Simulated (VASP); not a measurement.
# GaI₃: constrained RPA: how the levels kept from screening move one pair's Coulomb integrals

GaI₃, molecule in box, 4 atoms in the cell. PBE, constrained RPA for the effective Coulomb interaction; PAW potentials I_GW, Ga_d_GW (PBE set).

Room added around the molecule (Å): 8; Target states: HOMO and LUMO; Empty bands asked for: 438; Cutoff of the response function (eV): 80.

## Input

INCAR.step1:
```
  ALGO = Normal
  EDIFF = 1E-7
  ENCUT = 420
  GGA = PE
  ISMEAR = -1
  LASPH = T
  LCHARG = F
  LWAVE = T
  NELM = 150
  PREC = Accurate
  SIGMA = 0.02
```

INCAR.step2, as INCAR.step1 but for:
```
- NELM = 150
+ LOPTICS = T
+ NBANDS = 455
+ NELM = 40
+ NELMIN = 12
```

INCAR.step3:
```
  ALGO = CRPA
  ENCUT = 420
  ENCUTGW = 80
  GGA = PE
  ISMEAR = -1
  LASPH = T
  LCHARG = F
  LOCALIZED_BASIS = BLOCH
  LWAVE = F
  NBANDS = 456
  NTARGET_STATES = 17 18
  PREC = Accurate
  PRECFOCK = Fast
  SIGMA = 0.02
```

INCAR.step4, as INCAR.step3 but for:
```
+ NCRPA_BANDS = 17 18
```

INCAR.step5 to INCAR.step6 change the same tag again: NCRPA_BANDS = 15 16 17 18 19, 15 16 17 18 19 20.

KPOINTS:
```
k-points
0
Gamma
  1 1 1
```

POSCAR:
```
GaI3
1.0
   10.9700000000      0.0000000000      0.0000000000
    0.0000000000     12.1400000000      0.0000000000
    0.0000000000      0.0000000000     10.9400000000
I Ga
3 1
Direct
    0.6354284400      0.4746252100      0.6344789800
    0.3645715600      0.3294851800      0.4041864700
    0.4538696400      0.6705148200      0.3655210200
    0.4846262600      0.4915362400      0.4680621600
```

Commands (each step's output is kept before the next begins):
```
cat potpaw_PBE.64/I_GW/POTCAR potpaw_PBE.64/Ga_d_GW/POTCAR > POTCAR
cp INCAR.step1 INCAR
mpirun -np 4 vasp_std > vasp.out
cp INCAR.step2 INCAR
mpirun -np 4 vasp_std > vasp.out
cp INCAR.step3 INCAR
mpirun -np 4 vasp_std > vasp.out
rm WFULL*.tmp
cp INCAR.step4 INCAR
mpirun -np 4 vasp_std > vasp.out
rm WFULL*.tmp
cp INCAR.step5 INCAR
mpirun -np 4 vasp_std > vasp.out
rm WFULL*.tmp
cp INCAR.step6 INCAR
mpirun -np 4 vasp_std > vasp.out
```

## Result

- Smallest screened Coulomb mean in the table (eV): 4.70
- Largest (eV): 4.72

The same integrals with different levels kept from screening:

| Transitions left out of the screening | Number of target states | Screened Coulomb mean (eV) | Screened exchange between states (eV) | Bare exchange between states (eV) |
|---|---|---|---|---|
| nothing | 2 | 4.70 | 0.10 | 0.17 |
| HOMO and LUMO (bands 17 to 18) | 2 | 4.70 | 0.11 | 0.17 |
| HOMO-2 to LUMO+1 (bands 15 to 19) | 2 | 4.72 | 0.11 | 0.17 |
| HOMO-2 to LUMO+2 (bands 15 to 20) | 2 | 4.72 | 0.11 | 0.17 |

Target levels:

| Band | Energy (eV) | Occupation |
|---|---|---|
| 17 | -5.80 | 1.00 |
| 18 | -2.58 | 0.00 |

VASP 6.6.1 took 722 s on 4 cores (AMD EPYC 7R43 (Zen 3)), a shared host.
